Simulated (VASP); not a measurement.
# TePd in VASP: a series of runs

The runs below take TePd through single point, with PBE.

Everything below comes from runs of VASP 6.6.1. Logs are shortened: lines on timing, memory, paths and dates and some standing lists are left out, and cuts for length are marked.

### 1 The cell of the first run

The typed cell holds 2 atoms: a = 4.682 Å, b = 4.682 Å, c = 4.682 Å, α = 60.00°, β = 60.00°, γ = 60.00°.

### 2 Single point, PBE (atoms moved at random)

Input file INCAR:

```
ALGO = Normal ; EDIFF = 1E-6
ENCUT = 500 ; GGA = PE
GGA_COMPAT = F ; ISIF = 2
ISMEAR = -1 ; LASPH = T
LCHARG = T ; LELF = T
LREAL = F ; LVHAR = T
LWAVE = F ; NBANDS = 15
NELM = 120 ; PREC = Accurate
SIGMA = 0.05
```

Input file KPOINTS:

```
k-points
0
Gamma
  7 7 7
```

Input file POSCAR:

```
TePd
1.0
    0.0000000000      3.3105989600      3.3105989600
    3.3105989600      0.0000000000      3.3105989600
    3.3105989600      3.3105989600      0.0000000000
Pd Te
1 1
Direct
    0.0022460000     -0.0002850000      0.0013300000
    0.2433370000      0.2427430000      0.2645590000
```

Potentials or basis: VASP PAW PBE potentials, release 64 (Pd, Te).

Command:

```sh
$ cat potpaw_PBE.64/Pd/POTCAR potpaw_PBE.64/Te/POTCAR > POTCAR
$ mpirun -np 1 vasp_std > vasp.out
```

OUTCAR:

```text
EDIFF = 1E-6
   ENCUT = 500
   GGA = PE
   ISIF = 2
   ISMEAR = -1
   LASPH = T
   LREAL = F
   NELM = 120
   PREC = Accurate

 ion  position               nearest neighbor table
   1  0.002  1.000  0.001-   2 2.82   2 2.86   2 2.89   2 2.90
   2  0.243  0.243  0.265-   1 2.82   1 2.86   1 2.89   1 2.90

  LATTYP: Found a face centered cubic cell.
 ALAT       =     6.6211979200

  Lattice vectors:

 A1 = (   0.0000000000,   3.3105989600,   3.3105989600)
 A2 = (   3.3105989600,   0.0000000000,   3.3105989600)
 A3 = (   3.3105989600,   3.3105989600,   0.0000000000)

Analysis of symmetry for initial positions (statically):
=====================================================================
 Subroutine PRICEL returns:
 Original cell was already a primitive cell.

 Routine SETGRP: Setting up the symmetry group for a
 face centered cubic supercell.

 Subroutine GETGRP returns: Found  1 space group operations
 (whereof  1 operations were pure point group operations)
 out of a pool of 48 trial point group operations.

The static configuration has the point symmetry C_1 .

Analysis of symmetry for dynamics (positions and initial velocities):
=====================================================================
 Subroutine PRICEL returns:
 Original cell was already a primitive cell.

 Routine SETGRP: Setting up the symmetry group for a
 face centered cubic supercell.

 Subroutine GETGRP returns: Found  1 space group operations
 (whereof  1 operations were pure point group operations)
 out of a pool of 48 trial point group operations.

The dynamic configuration has the point symmetry C_1 .

 Subroutine INISYM returns: Found  1 space group operations
 (whereof  1 operations are pure point group operations),
 and found     1 'primitive' translations

----------------------------------------------------------------------------------------

                                     Primitive cell

  volume of cell :      72.5688

  direct lattice vectors                    reciprocal lattice vectors
     0.000000000  3.310598960  3.310598960    -0.151030072  0.151030072  0.151030072
     3.310598960  0.000000000  3.310598960     0.151030072 -0.151030072  0.151030072
     3.310598960  3.310598960  0.000000000     0.151030072  0.151030072 -0.151030072

  length of vectors
     4.681893949  4.681893949  4.681893949     0.261591759  0.261591759  0.261591759

  position of ions in fractional coordinates (direct lattice)
     0.002246000  0.999715000  0.001330000
     0.243337000  0.242743000  0.264559000

  ion indices of the primitive-cell ions
   primitive index   ion index
                 1           1
                 2           2

----------------------------------------------------------------------------------------

 KPOINTS: k-points

Automatic generation of k-mesh.
 Grid dimensions read from file:
 generate k-points for:    7    7    7

 Generating k-lattice:

  Cartesian coordinates                     Fractional coordinates (reciprocal lattice)
    -0.021575725  0.021575725  0.021575725     0.142857143  0.000000000  0.000000000
     0.021575725 -0.021575725  0.021575725     0.000000000  0.142857143  0.000000000
     0.021575725  0.021575725 -0.021575725     0.000000000  0.000000000  0.142857143

  Length of vectors
     0.037370251  0.037370251  0.037370251

  Shift w.r.t. Gamma in fractional coordinates (k-lattice)
     0.000000000  0.000000000  0.000000000

 Subroutine IBZKPT returns following result:
 ===========================================

 Found    172 irreducible k-points:

 Following reciprocal coordinates:
            Coordinates               Weight
  0.000000  0.000000  0.000000      1.000000
  0.142857  0.000000  0.000000      2.000000
  0.000000  0.142857  0.000000      2.000000
  0.000000  0.000000  0.142857      2.000000
  0.142857  0.142857  0.142857      2.000000
  0.285714  0.000000  0.000000      2.000000
[... 16 lines left out ...]
  0.142857 -0.142857 -0.142857      2.000000
  0.285714  0.285714  0.142857      2.000000
 [... further k-points ...]
   k-points           NKPTS =    172   k-points in BZ     NKDIM =    172   number of bands    NBANDS=     15
   number of dos      NEDOS =    301   number of ions     NIONS =      2
   total plane-waves  NPLWV =  46656
   dimension x,y,z NGX =    36 NGY =   36 NGZ =   36
   dimension x,y,z NGXF=    72 NGYF=   72 NGZF=   72
   ions per type =               1   1
   NGX,Y,Z   is equivalent  to a cutoff of  12.78, 12.78, 12.78 a.u.
   NGXF,Y,Z  is equivalent  to a cutoff of  25.57, 25.57, 25.57 a.u.
 SYSTEM =  unknown system
   PREC   = accura    normal or accurate (medium, high low for compatibility)
   ISTART =      0    job   : 0-new  1-cont  2-samecut
   ICHARG =      2    charge: 1-file 2-atom 10-const
   ISPIN  =      1    spin polarized calculation?
   LNONCOLLINEAR =      F non collinear calculations
   LSORBIT =      F    spin-orbit coupling
   LASPH  =      T    aspherical Exc in radial PAW
   ENCUT  =  500.0 eV  36.75 Ry    6.06 a.u.   8.54  8.54  8.54*2*pi/ulx,y,z
   NELM   =    120;   NELMIN=  2; NELMDL= -5     # of ELM steps
   EDIFF  = 0.1E-05   stopping-criterion for ELM
   LREAL  =      F    real-space projection
   EDIFFG = 0.1E-04   stopping-criterion for IOM
   NSW    =      0    number of steps for IOM
   IBRION =     -1    ionic relax: 0-MD 1-quasi-New 2-CG
   NFREE  =      0    steps in history (QN), initial steepest desc. (CG)
   ISIF   =      2    stress and relaxation
   ISYM   =      2    0-nonsym 1-usesym 2-fastsym
   POTIM  = 0.5000    time-step for ionic-motion
   TEBEG  =    0.0;   TEEND  =   0.0 temperature during run
   PSTRESS=    0.0 pullay stress
   NELECT =      16.0000    total number of electrons
   NUPDOWN=      -1.0000    fix difference up-down
   EMIN   =  10.00;   EMAX   =-10.00  energy-range for DOS
   EFERMI =   0.00;   METHOD = LEGACY
   ISMEAR =    -1;   SIGMA  =   0.05  broadening in eV -4-tet -1-fermi 0-gaus
   EFERMI_NEDOS =   21; number of points for ismear=-14 and -15
   IALGO  =     38    algorithm
   IMIX   =      4    mixing-type and parameters
     AMIX     =   0.40;   BMIX     =  1.00
     AMIX_MAG =   1.60;   BMIX_MAG =  1.00
  volume/ion in A,a.u.               =      36.28       244.86
  Fermi-wavevector in a.u.,A,eV,Ry     =   0.989004  1.868947 13.308264  0.978130
  Thomas-Fermi vector in A             =   2.120572
   LORBIT       =      0    0 simple, 1 ext, 2 COOP (PROOUT), +10 PAW based schemes
   GGA     = PE    functional components
   LHFCALC =     F    Hartree Fock is set to
   AEXX    =    0.0000 exact exchange contribution
   IVDW    =     0    specifies the selected vdW correction
   LEPSILON=     F    determine dielectric tensor
   LRPA    =     F    only Hartree local field effects (RPA)
 non-spin polarized calculation
  energy-cutoff  :      500.00
  volume of cell :       72.57
 maximum number of plane-waves:      1868
 NGX is ok and might be reduce to    36
   NGX = 17   NGY = 17   NGZ = 17

 number of electron      16.0000002 magnetization

 Free energy of the ion-electron system (eV)
  ---------------------------------------------------
  ext. energy  EPLUGINS =         0.00000000
  ---------------------------------------------------
  free energy    TOTEN  =        -8.03165757 eV

  energy without entropy =       -8.00857390  energy(sigma->0) =       -8.02011574

 E-fermi :   2.7345     XC(G=0):  -8.3192

 val. band max:        2.7338844596   @ k =  -0.4286   0.1429   0.0000
 cond. band min:       2.7355527118   @ k =  -0.2857  -0.4286  -0.2857
 fundamental gap:      0.0016682522
 Fermi energy:         2.7344944404

 k-point     1 :       0.0000    0.0000    0.0000
  band No.  band energies     occupation
      1      -8.1628      2.00000
      2      -0.3901      2.00000
      3      -0.3108      2.00000
      4      -0.2572      2.00000
      5       0.9585      2.00000
      6       0.9621      2.00000
      7       4.0292      0.00000
      8       4.0600      0.00000
      9       4.0986      0.00000
     10       4.7458      0.00000
     11       8.6549      0.00000
     12       8.6575      0.00000
     13       8.6760      0.00000
     14      11.5800      0.00000
     15      12.9615      0.00000

 k-point     2 :       0.1429    0.0000    0.0000
  band No.  band energies     occupation
      1      -8.0980      2.00000
      2      -0.3745      2.00000
      3      -0.3278      2.00000
      4      -0.2639      2.00000
      5       0.9520      2.00000
      6       0.9593      2.00000
      7       3.0978      0.00140
      8       3.9053      0.00000
      9       3.9256      0.00000
     10       5.5270      0.00000
     11       8.4721      0.00000
     12       8.8699      0.00000
     13       8.9201      0.00000
     14      12.1953      0.00000
     15      12.2176      0.00000

 k-point     3 :       0.0000    0.1429    0.0000
  band No.  band energies     occupation
      1      -8.0978      2.00000
      2      -0.3804      2.00000
      3      -0.3307      2.00000
      4      -0.2532      2.00000
      5       0.9514      2.00000
      6       0.9590      2.00000
      7       3.0994      0.00135
      8       3.8989      0.00000
      9       3.9228      0.00000
     10       5.5299      0.00000
     11       8.4751      0.00000
     12       8.8696      0.00000
     13       8.9229      0.00000
     14      12.1905      0.00000
     15      12.2175      0.00000

 k-point     4 :       0.0000    0.0000    0.1429
  band No.  band energies     occupation
      1      -8.0961      2.00000
      2      -0.4566      2.00000
      3      -0.2672      2.00000
      4      -0.2174      2.00000
      5       0.9489      2.00000
      6       0.9503      2.00000
      7       3.1088      0.00112
      8       3.8615      0.00000
      9       3.8793      0.00000
     10       5.5489      0.00000
     11       8.5297      0.00000
     12       8.8853      0.00000
     13       8.9115      0.00000
     14      12.1978      0.00000
     15      12.2084      0.00000
[... 307 lines left out ...]
 k-point    22 :       0.1429    0.2857    0.0000
  band No.  band energies     occupation
      1      -7.9506      2.00000
      2      -0.5437      2.00000
      3      -0.2307      2.00000
      4      -0.1335      2.00000
      5       0.9045      2.00000
      6       0.9926      2.00000
      7       2.2855      1.99975
      8       3.2656      0.00005
      9       3.3212      0.00002
     10       6.5334      0.00000
     11       7.9173      0.00000
     12       9.3615      0.00000
     13       9.7534      0.00000
     14      11.1766      0.00000
     15      12.9226      0.00000

 k-point    23 :       0.1429   -0.1429   -0.1429
  band No.  band energies     occupation
      1      -7.9514      2.00000
      2      -0.5344      2.00000
      3      -0.2009      2.00000
      4      -0.1880      2.00000
      5       0.9034      2.00000
      6       1.0015      2.00000
      7       2.2996      1.99967
      8       3.2642      0.00005
      9       3.3314      0.00001
     10       6.5296      0.00000
     11       7.9140      0.00000
     12       9.3756      0.00000
     13       9.7177      0.00000
     14      11.1822      0.00000
     15      12.9269      0.00000

 k-point    24 :       0.2857    0.2857    0.1429
  band No.  band energies     occupation
      1      -7.9504      2.00000
      2      -0.5363      2.00000
      3      -0.2566      2.00000
      4      -0.1179      2.00000
      5       0.9001      2.00000
      6       1.0001      2.00000
      7       2.3069      1.99961
      8       3.2270      0.00011
      9       3.3288      0.00001
     10       6.5410      0.00000
     11       7.9217      0.00000
     12       9.4328      0.00000
     13       9.6685      0.00000
     14      11.1742      0.00000
     15      12.9421      0.00000

 [... further k-points ...]
[... 5 lines left out ...]
  --------------------------------------------------------------------------------------
  -------------------------------------------------------------------------------------
  Total       -4.0857358     -4.0856645     -4.0865882     -0.0357771      0.0092649      0.0023368
  in kB      -90.2051104    -90.2035376    -90.2239306     -0.7898895      0.2045519      0.0515925
  external PRESSURE =     -90.2108595 kB  Pullay stress =       0.0000000 kB

 VOLUME and BASIS-vectors are now :
 -----------------------------------------------------------------------------
  energy-cutoff  :      500.00
  volume of cell :       72.57
      direct lattice vectors                 reciprocal lattice vectors
     0.000000000  3.310598960  3.310598960    -0.151030072  0.151030072  0.151030072
     3.310598960  0.000000000  3.310598960     0.151030072 -0.151030072  0.151030072
     3.310598960  3.310598960  0.000000000     0.151030072  0.151030072 -0.151030072

 POSITION                                       TOTAL-FORCE (eV/Angst)
 -----------------------------------------------------------------------------------
      3.31406      0.01184      3.31709         0.033721      0.026275     -0.077108
      1.67947      1.68144      1.60922        -0.033721     -0.026275      0.077108
 -----------------------------------------------------------------------------------
    total drift:                               -0.000058     -0.000150     -0.000050

  FREE ENERGIE OF THE ION-ELECTRON SYSTEM (eV)
  ---------------------------------------------------
  free  energy   TOTEN  =        -8.0316575655 eV

  energy  without entropy=       -8.0085739048  energy(sigma->0) =       -8.02011574
```

Wall time 2.2 min (1 thread of Intel Xeon 8481C, shared host); peak memory 0.35 GiB.

Results:

```yaml
Free_energy: -8.0317 eV
Pressure: -9.0 GPa
Largest_force: 0.088 eV/Å
Band_gap_on_the_k_mesh: zero (bands 8 and 9 overlap by 1.91 eV)
```

Forces in eV/Å, atoms in the order of the input:
```
Pd   0.034  0.026 -0.077
Te  -0.034 -0.026  0.077
```

Caveat: the cell differs from its parent crystal (atoms moved at random); the cell stands under tension; spin-orbit coupling is left out, which moves the levels of the heavy elements.

### 3 Single point, PBE

This run uses another cell than the first one, of 35.56 Å³/atom.

Input file INCAR:

```
ALGO     = Normal         # electronic algorithm
EDIFF    = 1E-6           # SCF threshold, eV
ENCUT    = 500            # plane-wave cutoff, eV
GGA      = PE             # functional
GGA_COMPAT= False        
ISIF     = 2              # what is computed and relaxed
ISMEAR   = -1             # smearing method
LASPH    = True           # aspherical terms in the spheres
LCHARG   = False          # write CHGCAR
LREAL    = False          # projectors in reciprocal space
LWAVE    = False          # write WAVECAR
NBANDS   = 15             # bands
NELM     = 120            # most SCF steps
PREC     = Accurate       # precision mode
SIGMA    = 0.05           # smearing width, eV
```

KPOINTS is that of step 2.

Input file POSCAR:

```
TePd
1.0
    0.0000000000      3.2883795055      3.2883795055
    3.2883795055      0.0000000000      3.2883795055
    3.2883795055      3.2883795055      0.0000000000
Pd Te
1 1
Direct
    0.0000000000      0.0000000000      0.0000000000
    0.2500000000      0.2500000000      0.2500000000
```

Potentials or basis: VASP PAW PBE potentials, release 64 (Pd, Te).

Command:

```sh
$ cat potpaw_PBE.64/Pd/POTCAR potpaw_PBE.64/Te/POTCAR > POTCAR
$ mpirun -np 1 vasp_std > vasp.out
```

It took 16 s on 1 thread of Intel Xeon 8481C, shared host; peak memory 0.21 GiB.

The run converged. Its results:

* Free energy: -8.1152 eV
* Pressure: -8.8 GPa
* Band gap on the k mesh: zero (bands 8 and 9 overlap by 1.99 eV)

Levels at points of the mesh, in eV from the Fermi level:
```
           k point  band 5  band 6  band 7  band 8  band 9  band 10  band 11  band 12
(0.00, 0.00, 0.00)   -1.82   -1.82    1.38    1.38    1.38     2.06     5.94     5.94
```

Caveat: the cell stands under tension; spin-orbit coupling is left out, which moves the levels of the heavy elements.

### 4 Single point, PBE

This run uses another cell than the first one, of 37.74 Å³/atom.

Input file INCAR:

```
SYSTEM = TePd
  ALGO = Normal
  EDIFF = 1E-6
  ENCUT = 500
  GGA = PE
  GGA_COMPAT = .False.
  ISIF = 2
  ISMEAR = -1
  LASPH = .True.
  LCHARG = .False.
  LREAL = .False.
  LWAVE = .False.
  NBANDS = 15
  NELM = 120
  PREC = Accurate
  SIGMA = 0.05
```

Input file KPOINTS:

```
k-points
0
Gamma
  7 7 7
  0 0 0
```

Input file POSCAR:

```
TePd
1.0
    0.0000000000      3.3541644686      3.3541644686
    3.3541644686      0.0000000000      3.3541644686
    3.3541644686      3.3541644686      0.0000000000
Pd Te
1 1
Direct
    0.0000000000      0.0000000000      0.0000000000
    0.2500000000      0.2500000000      0.2500000000
```

Command:

```sh
$ cat potpaw_PBE.64/Pd/POTCAR potpaw_PBE.64/Te/POTCAR > POTCAR
$ mpirun -np 1 vasp_std > vasp.out
```

It took 14 s on 1 thread of Intel Xeon 8481C, shared host; peak memory 0.21 GiB.

The run converged. Its results:

- Free energy: -7.8673 eV
- Pressure: -9.3 GPa
- Band gap on the k mesh: zero (bands 8 and 9 overlap by 1.79 eV)

Levels at points of the mesh, in eV from the Fermi level:
| k point | band 5 | band 6 | band 7 | band 8 | band 9 | band 10 | band 11 | band 12 |
| --- | --- | --- | --- | --- | --- | --- | --- | --- |
| (0.00, 0.00, 0.00) | -1.68 | -1.68 | 1.24 | 1.24 | 1.24 | 1.91 | 5.90 | 5.90 |

Caveat: the cell stands under tension; spin-orbit coupling is left out, which moves the levels of the heavy elements.

### 5 Overview

| cell | gap on the mesh (eV) | pressure (GPa) |
| --- | --- | --- |
| a = 4.682 Å, angles 60.0°, 2 atoms, atomic positions A | none | -9.0 |
| a = 4.650 Å, angles 60.0°, 2 atoms, atomic positions B | none | -8.8 |
| a = 4.744 Å, angles 60.0°, 2 atoms, atomic positions B | none | -9.3 |

Alike in all rows: task single point; level PBE; potentials or basis VASP PAW PBE potentials, release 64 (Pd, Te); no spin polarisation; k mesh 7 × 7 × 7; cutoff (eV) 500; smearing fermi-dirac 0.05 eV.

Caveats: the cell stands under tension; spin-orbit coupling is left out, which moves the levels of the heavy elements.

Absolute energies hang on the potentials; compare differences alone.

The gap in the log of VASP goes by the Fermi energy; the results here count the filled bands.